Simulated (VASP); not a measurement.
A convergence study with VASP on Sc (hcp): a few settings are varied, all else stays as given below, so the limit is that of these other settings. The cell's lengths are 1 % over those of the tabulated start and one atom is moved, so it is off equilibrium.

```yaml
crystal:
  lattice:
    - [1.67155, -2.89521, 0.00000]
    - [1.67155, 2.89521, 0.00000]
    - [0.00000, 0.00000, 5.32270]
  atoms:
    - { symbol: Sc, position: [0.33333, 0.66667, 0.25000] }
    - { symbol: Sc, position: [0.68479, 0.35146, 0.75000] }
```

These are PBE GGA, VASP's PBE PAW potentials (set 64) (plane waves; VASP 6.6.1) values and carry that method's errors. The last row used: LREAL = Auto, 600 eV cut-off, 10×10×6 Γ-centred mesh, first-order Methfessel-Paxton smearing of 0.10 eV, potentials Sc_sv.

```json
[
 {"setting": "ENCUT = 300, LREAL = .FALSE., PREC = Normal", "E (eV/atom)": "-6.2359", "pressure (GPa)": "-2.64", "largest force (eV/Å)": "0.080", "plane waves": "640"},
 {"setting": "ENCUT = 400, LREAL = .FALSE., PREC = Normal", "E (eV/atom)": "-6.2361", "pressure (GPa)": "-2.26", "largest force (eV/Å)": "0.080", "plane waves": "965"},
 {"setting": "ENCUT = 500, LREAL = .FALSE., PREC = Normal", "E (eV/atom)": "-6.2364", "pressure (GPa)": "-2.21", "largest force (eV/Å)": "0.079", "plane waves": "1323"},
 {"setting": "ENCUT = 600, LREAL = .FALSE., PREC = Normal", "E (eV/atom)": "-6.2367", "pressure (GPa)": "-2.16", "largest force (eV/Å)": "0.080", "plane waves": "1745"},
 {"setting": "ENCUT = 500, LREAL = .FALSE., PREC = Accurate", "E (eV/atom)": "-6.2364", "pressure (GPa)": "-2.21", "largest force (eV/Å)": "0.080", "plane waves": "1323"},
 {"setting": "ENCUT = 600, LREAL = .FALSE., PREC = Accurate", "E (eV/atom)": "-6.2367", "pressure (GPa)": "-2.16", "largest force (eV/Å)": "0.080", "plane waves": "1745"},
 {"setting": "ENCUT = 300, LREAL = Auto, PREC = Normal", "E (eV/atom)": "-6.2359", "pressure (GPa)": "-2.63", "largest force (eV/Å)": "0.080", "plane waves": "640"},
 {"setting": "ENCUT = 400, LREAL = Auto, PREC = Normal", "E (eV/atom)": "-6.2366", "pressure (GPa)": "-2.26", "largest force (eV/Å)": "0.080", "plane waves": "965"},
 {"setting": "ENCUT = 500, LREAL = Auto, PREC = Normal", "E (eV/atom)": "-6.2368", "pressure (GPa)": "(withheld)", "largest force (eV/Å)": "(withheld)", "plane waves": "1323"},
 {"setting": "ENCUT = 600, LREAL = Auto, PREC = Normal", "E (eV/atom)": "-6.2369", "pressure (GPa)": "-2.16", "largest force (eV/Å)": "0.080", "plane waves": "1745"},
 {"setting": "ENCUT = 300, LREAL = Auto, PREC = Accurate", "E (eV/atom)": "-6.2361", "pressure (GPa)": "-2.63", "largest force (eV/Å)": "0.080", "plane waves": "640"},
 {"setting": "ENCUT = 400, LREAL = Auto, PREC = Accurate", "E (eV/atom)": "-6.2362", "pressure (GPa)": "-2.27", "largest force (eV/Å)": "0.080", "plane waves": "965"},
 {"setting": "ENCUT = 500, LREAL = Auto, PREC = Accurate", "E (eV/atom)": "-6.2366", "pressure (GPa)": "-2.21", "largest force (eV/Å)": "0.080", "plane waves": "1323"},
 {"setting": "ENCUT = 600, LREAL = Auto, PREC = Accurate", "E (eV/atom)": "-6.2368", "pressure (GPa)": "-2.16", "largest force (eV/Å)": "0.079", "plane waves": "1745"}
]
```

Q: Some entries are withheld; supply them.

A: 
- ENCUT = 500, LREAL = Auto, PREC = Normal, pressure (GPa): -2.23
- ENCUT = 500, LREAL = Auto, PREC = Normal, largest force (eV/Å): 0.081

Left out are rungs that failed or repeat a setting and relaxations that didn't move; long series are thinned to 24 rows.

The compound is Sc in the hcp structure. The cell was not relaxed at this level, it is distorted from the ideal structure.
